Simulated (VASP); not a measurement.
**Fe: structure and properties in VASP**

Aim: relax Fe, then compute properties on the relaxed cell. The steps: magnetic start: ferromagnetic, magnetic start: antiferromagnetic within the cell, magnetic start: antiferromagnetic, q = (0, 0, 1/2), magnetic start: antiferromagnetic, q = (1/2, 1/2, 1/2), magnetic start: antiferromagnetic, q = (1/2, 1/2, 0), the orders side by side, relaxing cell and atoms (r2SCAN), second relaxation, single point with fields (r2SCAN), bands along the symmetry lines (r2SCAN), density of states (r2SCAN), field gradients at the nuclei (r2SCAN), a single point (r2SCAN) with a changed input and bands along the symmetry lines (r2SCAN) with a changed input. A warning ahead: between some runs the electronic state changes, as is said there, so values from before and after such a change belong to different solutions. This is not the structure that Fe takes at ambient conditions. The start is a computed cell from the Materials Project.

Main program and level: VASP 6.6.1; r2SCAN, spin-polarised from a ferromagnetic start; plane waves and PAW (Fe), in the first sound run; inputs show where later runs differ.

It derives from a form of Fe that is not the ambient one, so the starting crystal is not the ambient structure.

**1. The starting structure**

The structure is hexagonal, space group P6_3/mmc (No. 194). The conventional cell has a = 2.434 Å, b = 2.434 Å, c = 3.842 Å, α = 90.00°, β = 90.00°, γ = 120.00°. Nearest to Fe lie 12 Fe at 2.38 to 2.43 Å.

**2. Magnetic start: ferromagnetic**

The properties of a magnet depend on its order, so a few collinear patterns are compared first on the cell as listed, beginning with all moments parallel. r2SCAN adds the kinetic-energy density, costs more than a GGA and is run with LASPH.

The input, INCAR:

```
SYSTEM = Fe
PREC = Accurate
ENCUT = 400
EDIFF = 1E-06
NELM = 100
ISMEAR = 1
SIGMA = 0.2
LREAL = .FALSE.
ALGO = Normal
METAGGA = R2SCAN
LASPH = .TRUE.
NBANDS = 19
ISPIN = 2
MAGMOM = 3 3
LMAXMIX = 4
LORBIT = 11
LWAVE = .FALSE.
LCHARG = .FALSE.
KPAR = 4
ISIF = 2
```

The input, POSCAR:

```
Fe
1.0
    2.4341575853      0.0000000000      0.0000000000
   -1.2170787927      2.1080423057      0.0000000000
    0.0000000000      0.0000000000      3.8419344700
Fe
2
Direct
    0.3333333300      0.6666666700      0.2500000000
    0.6666666700      0.3333333300      0.7500000000
```

The input, KPOINTS:

```
Automatic mesh
0
Gamma
10 10 6
0 0 0
```

Potentials, in the order of the species: Fe (PBE family, release 64).

On the command line:

```sh
$ mpirun -np 4 vasp_std
```

Log:

```text
[banner, memory and clock lines left out]
running    4 mpi-ranks, on    1 nodes
 distrk:  each k-point on    1 cores,    4 groups
 distr:  one band on    1 cores,    1 groups

 POSCAR found type information on POSCAR Fe
 POSCAR found :  1 types and       2 ions
|                                                                             |
|               ----> ADVICE to this user running VASP <----                  |
|                                                                             |
|     You enforced a specific xc type in the INCAR file but a different       |
|     [... a line on the potential file left out ...]
|     I HOPE YOU KNOW WHAT YOU ARE DOING!                                     |
|                                                                             |

 LDA part: xc-table for (None), standard interpolation
 POSCAR, INCAR and KPOINTS ok, starting setup
 FFT: planning ... GRIDC
 FFT: planning ... GRID_SOFT
 FFT: planning ... GRID
 WAVECAR not read
 entering main loop
       N       E                     dE             d eps       ncg     rms          rms(c)
DAV:   1     0.577064599998E+02    0.57706E+02   -0.63305E+03  4552   0.966E+02
DAV:   2    -0.264801907022E+02   -0.84187E+02   -0.75902E+02  4310   0.196E+02
DAV:   3    -0.295199978170E+02   -0.30398E+01   -0.29333E+01  4756   0.471E+01
DAV:   4    -0.295443671154E+02   -0.24369E-01   -0.24361E-01  4722   0.395E+00
DAV:   5    -0.295446899296E+02   -0.32281E-03   -0.32281E-03  4817   0.434E-01    0.201E+01
DAV:   6    -0.274939223940E+02    0.20508E+01   -0.69345E+00  5139   0.521E+01    0.786E+00
DAV:   7    -0.276151058935E+02   -0.12118E+00   -0.59135E-01  5117   0.113E+01    0.634E+00
DAV:   8    -0.276247216410E+02   -0.96157E-02   -0.98206E-02  5614   0.213E+00    0.365E+00
DAV:   9    -0.276001587243E+02    0.24563E-01   -0.12630E-02  5425   0.162E+00    0.901E-01
DAV:  10    -0.276101271658E+02   -0.99684E-02   -0.20946E-02  6078   0.172E+00    0.345E-01
DAV:  11    -0.276111702898E+02   -0.10431E-02   -0.16570E-03  5672   0.398E-01    0.603E-02
DAV:  12    -0.276111606298E+02    0.96600E-05   -0.71622E-05  5111   0.906E-02    0.394E-02
DAV:  13    -0.276110972489E+02    0.63381E-04   -0.52171E-05  5295   0.720E-02    0.337E-02
DAV:  14    -0.276111426576E+02   -0.45409E-04   -0.96696E-06  5479   0.437E-02    0.166E-02
DAV:  15    -0.276111421571E+02    0.50041E-06   -0.21768E-06  3148   0.137E-02
   1 F= -.27611142E+02 E0= -.27611219E+02  d E =0.230118E-03  mag=     5.2892
```

Wall time 40 s (4 MPI ranks of AMD EPYC 7R43, shared host); peak memory 0.41 GiB.

The logs omit lines about the potential files and the build; timing stands in the text.

Parts of OUTCAR (step 2):

```text
ion  position               nearest neighbor table
   1  0.333  0.667  0.250-   2 2.38   2 2.38   2 2.38   2 2.38   2 2.38   2 2.38
   2  0.667  0.333  0.750-   1 2.38   1 2.38   1 2.38   1 2.38   1 2.38   1 2.38

  LATTYP: Found a hexagonal cell.
 ALAT       =     2.4341575853
 C/A-ratio  =     1.5783425417

 Subroutine GETGRP returns: Found 24 space group operations
 (whereof 12 operations were pure point group operations)

The static configuration has the point symmetry D_3d.
 The point group associated with its full space group is D_6h.

 Found     56 irreducible k-points:

   k-points           NKPTS =     56   k-points in BZ     NKDIM =     56   number of bands    NBANDS=     19

   dimension x,y,z NGX =    16 NGY =   16 NGZ =   28
   dimension x,y,z NGXF=    32 NGYF=   32 NGZF=   56

   ENCUT  =  400.0 eV  29.40 Ry    5.42 a.u.   3.97  3.97  6.27*2*pi/ulx,y,z

   NELECT =      16.0000    total number of electrons

 k-points in reciprocal lattice and weights: Automatic mesh
   0.00000000  0.00000000  0.00000000       0.002
   0.10000000 -0.00000000  0.00000000       0.010
   0.20000000 -0.00000000  0.00000000       0.010
   0.30000000  0.00000000  0.00000000       0.010
   0.40000000  0.00000000  0.00000000       0.010
   0.50000000  0.00000000  0.00000000       0.005
   0.10000000  0.10000000  0.00000000       0.010
   0.20000000  0.10000000  0.00000000       0.020
   0.30000000  0.10000000  0.00000000       0.020
[...]
0.40000000  0.20000000  0.50000000       0.010
   0.30000000  0.30000000  0.50000000       0.010

 average (electrostatic) potential at core
       1 -46.6477       2 -46.6477

 E-fermi :   7.6553

 spin component 1
 k-point     1 :       0.0000    0.0000    0.0000
  band No.  band energies     occupation
    ...
      7       4.6226      1.00000
      8       5.0029      1.00000
      9       5.0029      1.00000
     10       6.6134      1.00000
     11       6.6134      1.00000
     12       7.7932      0.04394
     13      15.9434      0.00000
     14      30.3392      0.00000
     15      34.1439      0.00000
     16      34.5377      0.00000
    ...

 k-point     2 :       0.1000   -0.0000    0.0000
  band No.  band energies     occupation
    ...
      7       4.7817      1.00000
      8       4.8083      1.00000
      9       4.8654      1.00000
     10       5.5410      1.00000
     11       6.6783      1.00000
     12       9.3781     -0.00000
     13      15.9806      0.00000
     14      28.3406      0.00000
     15      31.3741      0.00000
     16      31.5248      0.00000
    ...

 k-point     3 :       0.2000   -0.0000    0.0000
  band No.  band energies     occupation
    ...
      7       4.9539      1.00000
      8       5.0086      1.00000
      9       5.2948      1.00000
     10       5.3146      1.00000
     11       6.8033      1.00000
     12      11.7121      0.00000
     13      16.1215      0.00000
     14      23.8574      0.00000
     15      28.4950      0.00000
     16      30.1738      0.00000
    ...

 k-point     4 :       0.3000    0.0000    0.0000
  band No.  band energies     occupation
    ...
      7       4.7331      1.00000
      8       5.7357      1.00000
      9       5.9916      1.00000
     10       6.1377      1.00000
     11       6.9063      1.00000
     12      14.2913      0.00000
     13      16.1984      0.00000
     14      19.7550      0.00000
     15      25.9860      0.00000
     16      27.4574      0.00000
    ...

 k-point     5 :       0.4000    0.0000    0.0000
  band No.  band energies     occupation
    ...
      7       4.8341      1.00000
      8       6.4036      1.00000
      9       6.6179      1.00000
     10       6.9647      1.00001
     11       7.6085      0.69229
     12      14.1108      0.00000
     13      16.9814      0.00000
     14      18.8047      0.00000
     15      24.0451      0.00000
     16      24.2561      0.00000
    ...

 k-point     6 :       0.5000    0.0000    0.0000
  band No.  band energies     occupation
    ...
      6       4.4944      1.00000
      7       4.9949      1.00000
      8       6.6578      1.00000
      9       6.8923      1.00000
     10       6.9829      1.00001
     11       9.2469     -0.00000
     12      11.7166      0.00000
     13      18.8627      0.00000
     14      19.5418      0.00000
     15      21.9362      0.00000
    ...

  Total        6.2518478      6.2518478      9.1380426     -0.0000000      0.0000000      0.0000000
  in kB      508.0904307    508.0904307    742.6527509     -0.0000000      0.0000000      0.0000000
  external PRESSURE =     586.2778708 kB  Pullay stress =       0.0000000 kB

  energy-cutoff  :      400.00
  volume of cell :       19.71
      direct lattice vectors                 reciprocal lattice vectors
     2.434157585  0.000000000  0.000000000     0.410819746  0.237186891  0.000000000
    -1.217078793  2.108042306  0.000000000     0.000000000  0.474373781  0.000000000
     0.000000000  0.000000000  3.841934470     0.000000000  0.000000000  0.260285543

 POSITION                                       TOTAL-FORCE (eV/Angst)
 -----------------------------------------------------------------------------------
     -0.00000      1.40536      0.96048         0.000000      0.000000      0.000000
      1.21708      0.70268      2.88145        -0.000000     -0.000000      0.000000
 -----------------------------------------------------------------------------------
    total drift:                                0.000000     -0.000000     -0.000000

  FREE ENERGIE OF THE ION-ELECTRON SYSTEM (eV)
  ---------------------------------------------------
  free  energy   TOTEN  =       -27.6111421571 eV

  energy  without entropy=      -27.6113722747  energy(sigma->0) =      -27.61121886

 total charge
# of ion       s       p       d       tot
------------------------------------------
    1        0.575   0.701   6.354   7.630
    2        0.575   0.701   6.354   7.630
--------------------------------------------------
tot          1.149   1.403  12.707  15.259

 magnetization (x)
# of ion       s       p       d       tot
------------------------------------------
    1       -0.011  -0.065   2.713   2.637
    2       -0.011  -0.065   2.713   2.637
--------------------------------------------------
tot         -0.023  -0.130   5.427   5.274

[... 6 further parts left out ...]
```

The k-mesh is coarse for a metal. SCAN-type functionals tend to overstate the moments of itinerant magnets. The PAW data sets were made with PBE, which is usual practice but a small mismatch for other functionals. At this level the cell is under a pressure of 58.6 GPa, so at these settings it is away from equilibrium.

Numbers from this step:

| Quantity | Value |
| --- | --- |
| SCF cycles | 15 |
| electrons | 16 |
| bands | 19 |
| irreducible k-points | 56 |
| symmetry operations | 24 |
| free energy (TOTEN) | -27.61 eV |
| energy at zero smearing | -27.61 eV |
| Fermi energy | 7.655 eV |
| pressure | 58.63 GPa |
| moment of the cell, from the last line of the log | 5.289 μB |
| metallic, judged on the points sampled | yes |

Spin moment in the PAW sphere by atom:

```tsv
atom	spin moment in the PAW sphere (μB)
Fe1	2.64
Fe2	2.64
```

The run ends ferromagnetic with a largest moment of 2.64 μB, and the mesh shows no gap.

**3. Magnetic start: antiferromagnetic within the cell**

This step: r2SCAN, spin-polarised from an antiferromagnetic start; plane waves and PAW (Fe) (VASP 6.6.1).

Next, a pattern with opposite moments.

INCAR: that of step 2 with these lines changed.

```diff
@@ -11,5 +11,5 @@
 LASPH = .TRUE.
-NBANDS = 19
+NBANDS = 15
 ISPIN = 2
-MAGMOM = 3 3
+MAGMOM = 3 -3
 LMAXMIX = 4
```

POSCAR is that of step 2.

KPOINTS is that of step 2.

On the command line:

```sh
$ mpirun -np 4 vasp_std
```

Log:

```text
[banner, memory and clock lines left out]
running    4 mpi-ranks, on    1 nodes
 distrk:  each k-point on    1 cores,    4 groups
 distr:  one band on    1 cores,    1 groups

 POSCAR found type information on POSCAR Fe
 POSCAR found :  1 types and       2 ions
 [... a notice as in an earlier step ...]

 LDA part: xc-table for (None), standard interpolation
 POSCAR, INCAR and KPOINTS ok, starting setup
 FFT: planning ... GRIDC
 FFT: planning ... GRID_SOFT
 FFT: planning ... GRID
 WAVECAR not read
 entering main loop
       N       E                     dE             d eps       ncg     rms          rms(c)
DAV:   1     0.567502446629E+02    0.56750E+02   -0.63586E+03  3456   0.123E+03
DAV:   2    -0.299815734085E+02   -0.86732E+02   -0.77593E+02  3367   0.237E+02
DAV:   3    -0.318076190778E+02   -0.18260E+01   -0.17748E+01  4186   0.495E+01
DAV:   4    -0.318210811968E+02   -0.13462E-01   -0.13461E-01  4011   0.360E+00
DAV:   5    -0.318213192422E+02   -0.23805E-03   -0.23804E-03  4179   0.490E-01    0.200E+01
DAV:   6    -0.276764106291E+02    0.41449E+01   -0.12892E+01  4256   0.803E+01    0.726E+00
DAV:   7    -0.276373673712E+02    0.39043E-01   -0.10396E+00  4270   0.192E+01    0.482E+00
DAV:   8    -0.276242721516E+02    0.13095E-01   -0.34759E-02  3766   0.192E+00    0.181E+00
DAV:   9    -0.276035906250E+02    0.20682E-01   -0.11173E-02  4964   0.189E+00    0.423E-01
DAV:  10    -0.276034668472E+02    0.12378E-03   -0.15933E-03  3763   0.467E-01    0.129E-01
DAV:  11    -0.276036055249E+02   -0.13868E-03   -0.12247E-04  4256   0.125E-01    0.569E-02
DAV:  12    -0.276036288695E+02   -0.23345E-04   -0.57962E-05  4796   0.152E-01    0.240E-02
DAV:  13    -0.276036133558E+02    0.15514E-04   -0.12345E-05  5152   0.686E-02    0.151E-02
DAV:  14    -0.276036094007E+02    0.39550E-05   -0.23087E-06  3615   0.304E-02    0.994E-03
DAV:  15    -0.276035990570E+02    0.10344E-04   -0.11672E-06  2064   0.258E-02    0.364E-03
DAV:  16    -0.276036042628E+02   -0.52058E-05   -0.63836E-07  1841   0.900E-03    0.183E-03
DAV:  17    -0.276036045587E+02   -0.29587E-06   -0.85359E-08  1848   0.414E-03
   1 F= -.27603605E+02 E0= -.27602704E+02  d E =-.270255E-02  mag=     0.0000
```

Elapsed: 40 s, on 4 MPI ranks; peak memory 0.39 GiB; 2.6 min of CPU time.

From OUTCAR (step 3):

```text
 Found     56 irreducible k-points:

   k-points           NKPTS =     56   k-points in BZ     NKDIM =     56   number of bands    NBANDS=     15

   NELECT =      16.0000    total number of electrons

 E-fermi :   7.4684

 spin component 1
 k-point     1 :       0.0000    0.0000    0.0000
  band No.  band energies     occupation
    ...
      5       5.5949      1.00000
      6       5.5949      1.00000
      7       5.6915      1.00000
      8       7.1183      1.01640
      9       7.1183      1.01640
     10       7.5832      0.09204
     11       8.9632     -0.00000
     12       8.9633     -0.00000
     13      16.8039      0.00000
     14      30.1919      0.00000
    ...

 k-point     2 :       0.1000   -0.0000    0.0000
  band No.  band energies     occupation
    ...
      6       5.4993      1.00000
      7       5.8551      1.00000
      8       6.9790      1.00146
      9       7.0415      1.00506
     10       7.3384      0.94113
     11       8.9786     -0.00000
     12      10.2350     -0.00000
     13      16.8207      0.00000
     14      28.5573      0.00000
     15      31.6174      0.00000

 k-point     3 :       0.2000   -0.0000    0.0000
  band No.  band energies     occupation
    ...
      5       5.2595      1.00000
      6       5.4312      1.00000
      7       6.0519      1.00000
      8       6.5921      1.00000
      9       6.9105      1.00029
     10       7.9460     -0.00188
     11       9.0094     -0.00000
     12      12.3975      0.00000
     13      16.8929      0.00000
     14      24.3302      0.00000
    ...

 k-point     4 :       0.3000    0.0000    0.0000
  band No.  band energies     occupation
    ...
      4       4.1202      1.00000
      5       4.9807      1.00000
      6       5.9834      1.00000
      7       6.1727      1.00000
      8       6.2594      1.00000
      9       7.5680      0.13093
     10       8.7737     -0.00000
     11       9.0337     -0.00000
     12      14.8583      0.00000
     13      16.8131      0.00000
    ...

  Total        2.4155145      2.4155145      4.7192160     -0.0000000     -0.0000000      0.0000000
  in kB      196.3099289    196.3099289    383.5327664     -0.0000000     -0.0000000      0.0000000
  external PRESSURE =     258.7175414 kB  Pullay stress =       0.0000000 kB

  FREE ENERGIE OF THE ION-ELECTRON SYSTEM (eV)
  ---------------------------------------------------
  free  energy   TOTEN  =       -27.6036045587 eV

  energy  without entropy=      -27.6009020085  energy(sigma->0) =      -27.60270371

 total charge
# of ion       s       p       d       tot
------------------------------------------
    1        0.568   0.717   6.331   7.616
    2        0.568   0.717   6.331   7.616
--------------------------------------------------
tot          1.136   1.434  12.662  15.232

 magnetization (x)
# of ion       s       p       d       tot
------------------------------------------
    1        0.013   0.023   1.852   1.888
    2       -0.013  -0.023  -1.852  -1.888
--------------------------------------------------
tot          0.000   0.000   0.000   0.000

[... 9 parts as in an earlier step ...]

[... 4 further parts left out ...]
```

At this level the cell is under a pressure of 25.9 GPa, so at these settings it is away from equilibrium.

This step gave:

| Quantity | Value |
| --- | --- |
| SCF cycles | 17 |
| bands | 15 |
| free energy (TOTEN) | -27.60 eV |
| energy at zero smearing | -27.60 eV |
| Fermi energy | 7.468 eV |
| pressure | 25.87 GPa |

Spin moment in the PAW sphere by atom:

```tsv
atom	spin moment in the PAW sphere (μB)
Fe1	1.89
Fe2	-1.89
```

The energy lies +4.3 meV an atom from the first pattern. The run ends antiferromagnetic with a largest moment of 1.89 μB, and the mesh shows no gap.

(Part 1 of 6 ends here.)

[Lines on the potential files, build, host, timing and source positions are cut from VASP's logs without a mark.]

[Logs are printed without paths, hosts, clocks, repeated set-up lines and the standing remarks that a program may print on its own settings, such as how far it seeks lower states.]

[Hosts, paths, dates, database ids (printed as entryN), source tags and the programs' standing remarks are cut or masked in the printed files.]

[A measured line is paired with the nearest computed mode of its activity, which favours agreement.]

[In band tables of VASP the shares of atoms and orbitals are scaled to a sum of 1 inside the atoms' spheres.]
